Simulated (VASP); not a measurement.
# YbTl2BrO4 (P1) in VASP: single point with PBE

Aim: the single point of YbTl2BrO4 with PBE.

Everything below comes from runs of VASP 6.6.1. Logs are shortened: lines on timing, memory, paths and dates and some standing lists are left out, and cuts for length are marked.

**1. The crystal as given**

The typed cell holds 8 atoms: a = 3.908 Å, b = 3.821 Å, c = 8.988 Å, α = 89.58°, β = 90.28°, γ = 91.41°.

The cell was built by a generator and needn't be a form met in nature.

**2. Single point, PBE, collinear spin, typed start**

Input file INCAR:

```
  ALGO = Normal
  EDIFF = 1E-7
  ENCUT = 520
  GGA = PE
  ISIF = 2
  ISMEAR = 1
  ISPIN = 2
  LASPH = True
  LCHARG = True
  LELF = True
  LMAXMIX = 6
  LORBIT = 11
  LREAL = False
  LVHAR = True
  LWAVE = False
  MAGMOM = 0 0 0 0 0 0 0 -0.8
  NBANDS = 54
  NELM = 150
  PREC = Accurate
  SIGMA = 0.0931
```

Input file KPOINTS:

```
Automatic mesh
0
Gamma
  5 5 2
  0.5 0.5 0
```

Input file POSCAR:

```
YbTl2BrO4
1.0
    3.9075010000     -0.0476810000     -0.0093760000
   -0.0476810000      3.8210050000      0.0137910000
   -0.0222400000      0.0327130000      8.9879330000
Br Tl O Yb
1 2 4 1
Direct
    0.9587410000      0.0214360000      0.5152950000
    0.5271190000      0.4833100000      0.7342010000
    0.5166200000      0.4668970000      0.2861260000
    0.5226890000      0.9343190000      0.8601560000
    0.0043720000      0.4434560000      0.8614260000
    0.5249840000      0.0464330000      0.1458100000
    0.9940070000      0.5064190000      0.1486550000
    0.0209640000      0.0483270000      0.0051900000
```

Potentials or basis: VASP PAW PBE potentials, release 64 (Br, Tl_d, O, Yb).

Command:

```bash
> cat potpaw_PBE.64/Br/POTCAR potpaw_PBE.64/Tl_d/POTCAR potpaw_PBE.64/O/POTCAR potpaw_PBE.64/Yb/POTCAR > POTCAR
> mpirun -np 1 vasp_std > vasp.out
```

OUTCAR:

```text
EDIFF = 1E-7
   ENCUT = 520
   GGA = PE
   ISIF = 2
   ISMEAR = 1
   ISPIN = 2
   LASPH = True
   LORBIT = 11
   LREAL = False
   NELM = 150
   PREC = Accurate

 ion  position               nearest neighbor table
   1  0.959  0.021  0.515-   2 3.17   3 3.19   2 3.28   3 3.40   3 3.42   2 3.43
   2  0.527  0.483  0.734-   4 2.07   5 2.19   5 2.35   4 2.38   1 3.17   1 3.28   1 3.43   8 3.53
                             8 3.53   8 3.76   8 3.85   3 4.03
   3  0.517  0.467  0.286-   6 2.05   7 2.24   7 2.39   6 2.54   1 3.19   1 3.40   1 3.42   8 3.54
                             8 3.62   8 3.87   8 3.89   2 4.03
   4  0.523  0.934  0.860-   2 2.07   8 2.37   2 2.38   8 2.41
   5  0.004  0.443  0.861-   8 1.98   2 2.19   2 2.35   8 2.66
   6  0.525  0.046  0.146-   3 2.05   8 2.32   8 2.34   3 2.54
   7  0.994  0.506  0.149-   8 2.19   3 2.24   3 2.39   8 2.43
   8  0.021  0.048  0.005-   5 1.98   7 2.19   6 2.32   6 2.34   4 2.37   4 2.41   7 2.43   5 2.66
                             2 3.53   2 3.53   3 3.54   3 3.62   2 3.76   2 3.85   3 3.87   3 3.89

  LATTYP: Found a triclinic cell.
 ALAT       =     3.8213273714
 B/A-ratio  =     1.4125448270
 C/A-ratio  =     2.3520675341
 COS(alpha) =     0.0015928121
 COS(beta)  =     0.0072791105
 COS(gamma) =     0.6900705715

  Lattice vectors:

 A1 = (   0.0476810000,  -3.8210050000,  -0.0137910000)
 A2 = (  -3.8598200000,  -3.7733240000,  -0.0044150000)
 A3 = (   0.0222400000,  -0.0327130000,  -8.9879330000)

Analysis of symmetry for initial positions (statically):
=====================================================================
 Subroutine PRICEL returns:
 Original cell was already a primitive cell.

 Routine SETGRP: Setting up the symmetry group for a
 triclinic supercell.

 Subroutine GETGRP returns: Found  1 space group operations
 (whereof  1 operations were pure point group operations)
 out of a pool of  2 trial point group operations.

The static configuration has the point symmetry C_1 .

Analysis of symmetry for dynamics (positions and initial velocities):
=====================================================================
 Subroutine PRICEL returns:
 Original cell was already a primitive cell.

 Routine SETGRP: Setting up the symmetry group for a
 triclinic supercell.

 Subroutine GETGRP returns: Found  1 space group operations
 (whereof  1 operations were pure point group operations)
 out of a pool of  2 trial point group operations.

The dynamic configuration has the point symmetry C_1 .

Analysis of structural, dynamic, and magnetic symmetry:
=====================================================================
 Subroutine PRICEL returns:
 Original cell was already a primitive cell.
[... 173 lines left out ...]
 cond. band min:       3.4659183480   @ k =   0.3000   0.5000   0.0000
 fundamental gap:      0.0228646219
 Fermi energy:         3.4474653685

 spin component 1

 k-point     1 :       0.1000    0.1000    0.0000
  band No.  band energies     occupation
      1     -47.0474      1.00000
      2     -19.5950      1.00000
      3     -19.2204      1.00000
      4     -19.0882      1.00000
      5     -14.1401      1.00000
      6     -13.3904      1.00000
[... 1309 lines left out ...]
     51      11.9129      0.00000
     52      12.4563      0.00000

 [... further k-points ...]

 spin component 2

 k-point     1 :       0.1000    0.1000    0.0000
  band No.  band energies     occupation
      1     -47.3910      1.00000
      2     -19.8415      1.00000
      3     -19.4328      1.00000
      4     -19.2919      1.00000
      5     -14.3225      1.00000
      6     -13.5707      1.00000
[... 1309 lines left out ...]
     51      11.8715      0.00000
     52      12.4088      0.00000

 [... further k-points ...]

 [bands above 52 left out]

------------------------ aborting loop because EDIFF is reached ----------------------------------------

  FORCE on cell =-STRESS in cart. coord.  units (eV):
  Direction    XX          YY          ZZ          XY          YZ          ZX
  --------------------------------------------------------------------------------------
  -------------------------------------------------------------------------------------
  Total        4.1638916      9.5349201      4.1589028      0.5872824      1.2137753      0.3519473
  in kB       49.7219086    113.8584938     49.6623360      7.0128635     14.4939474      4.2026767
  external PRESSURE =      71.0809128 kB  Pullay stress =       0.0000000 kB

 VOLUME and BASIS-vectors are now :
 -----------------------------------------------------------------------------
  energy-cutoff  :      520.00
  volume of cell :      134.17
      direct lattice vectors                 reciprocal lattice vectors
     3.907501000 -0.047681000 -0.009376000     0.255958480  0.003191773  0.000621734
    -0.047681000  3.821005000  0.013791000     0.003191773  0.261754490 -0.000944799
    -0.022240000  0.032713000  8.987933000     0.000262112 -0.000398304  0.111262385

 POSITION                                       TOTAL-FORCE (eV/Angst)
 -----------------------------------------------------------------------------------
      3.73380      0.05305      4.62274        -0.025594      0.017018     -0.153026
      2.02034      1.84561      6.60067        -0.482759     -1.288786     -0.042618
      1.99007      1.76874      2.57328        -0.370420      1.876650     -0.072027
      1.97873      3.57325      7.73901        -0.340119      1.695820     -0.018725
     -0.02322      1.72242      7.74851         0.754966      2.180766     -1.890705
      2.04592      0.15716      1.30625        -0.429355     -1.984120     -0.368145
      3.85663      1.89250      1.33377         0.891478      1.082488      1.054551
      0.07950      0.18383      0.04712         0.001804     -3.579836      1.490695
 -----------------------------------------------------------------------------------
    total drift:                                0.000287     -0.000116     -0.000744

  FREE ENERGIE OF THE ION-ELECTRON SYSTEM (eV)
  ---------------------------------------------------
  free  energy   TOTEN  =       -37.4287911819 eV

  energy  without entropy=      -37.4270824847  energy(sigma->0) =      -37.42822162

 total charge

# of ion       s       p       d       f       tot
--------------------------------------------------
    1        1.625   3.182   0.010   0.000   4.817
    2        0.869   0.453   9.791   0.000  11.114
    3        0.907   0.424   9.776   0.000  11.107
    4        1.582   3.378   0.000   0.000   4.960
    5        1.587   3.423   0.000   0.000   5.010
    6        1.584   3.383   0.000   0.000   4.967
    7        1.585   3.360   0.000   0.000   4.945
    8        2.156   6.142   0.642  13.213  22.153
--------------------------------------------------
tot         11.896  23.744  20.220  13.213  69.073

 magnetization (x)

# of ion       s       p       d       f       tot
--------------------------------------------------
    1        0.000   0.005  -0.000   0.000   0.005
    2        0.008   0.001  -0.005   0.000   0.004
    3        0.010   0.002  -0.005   0.000   0.007
    4       -0.001  -0.079   0.000   0.000  -0.080
    5       -0.002  -0.128   0.000   0.000  -0.130
    6       -0.002  -0.106   0.000   0.000  -0.107
    7       -0.003  -0.162   0.000   0.000  -0.164
    8        0.000   0.004  -0.000  -0.799  -0.795
--------------------------------------------------
tot          0.010  -0.462  -0.010  -0.799  -1.261
```

stdout:

```text
POSCAR found type information on POSCAR BrTlO Yb
 POSCAR found :  4 types and       8 ions
 scaLAPACK will be used
 LDA part: xc-table for (Slater+PW92), standard interpolation
 POSCAR, INCAR and KPOINTS ok, starting setup
 FFT: planning ... GRIDC
 FFT: planning ... GRID_SOFT
 FFT: planning ... GRID
 WAVECAR not read
 entering main loop
```

Wall time 18 min (1 thread of Intel Xeon 6975P-C (Granite Rapids), shared host); peak memory 0.5 GiB.

Results:

```yaml
Free_energy: -37.4288 eV
Pressure: 7.1 GPa
Largest_force: 3.878 eV/Å
Band_gap_on_the_k_mesh: none (metal or under the smearing width)
Net_moment: -1.35 μB per cell
Site_moments: Br +0.01; Tl +0.00, +0.01; O -0.08, -0.13, -0.11, -0.16; Yb -0.80 μB
Valence_electrons_inside_the_program's_atomic_spheres: Br 4.82; Tl 11.11; O 4.96, 5.01, 4.97, 4.95; Yb 22.15
```

Forces in eV/Å, atoms in the order of the input:
```
Br  -0.026  0.017 -0.153
Tl  -0.483 -1.289 -0.043
Tl  -0.370  1.877 -0.072
O   -0.340  1.696 -0.019
O    0.755  2.181 -1.891
O   -0.429 -1.984 -0.368
O    0.891  1.082  1.055
Yb   0.002 -3.580  1.491
```

Levels at points of the mesh, in eV from the Fermi level:
Spin up:
```
           k point  band 38  band 39  band 40  band 41  band 42  band 43
(0.50, 0.50, 0.00)    -0.38    -0.30    -0.05     0.08     0.65     0.75
(0.50, 0.50, 0.50)    -0.34    -0.30    -0.08     0.07     0.29     0.65
```
Spin down:
```csv
k point,band 37,band 38,band 39,band 40,band 41,band 42,band 43,band 44,band 45,band 46
"(0.50, 0.50, 0.00)",-0.99,-0.92,-0.74,-0.28,-0.18,-0.02,0.69,5.03,5.18,6.03
"(0.50, 0.50, 0.50)",-0.99,-0.72,-0.58,-0.30,-0.20,-0.03,0.26,5.01,5.09,6.57
```

Caveat: without U or exact exchange the f levels are misplaced, which can close gaps and shift moments and volumes; forces of over 1 eV/Å show positions far from the minimum, so gaps and moduli don't describe the material at rest. Spin-orbit coupling is left out, which matters for the levels of Tl, Yb.
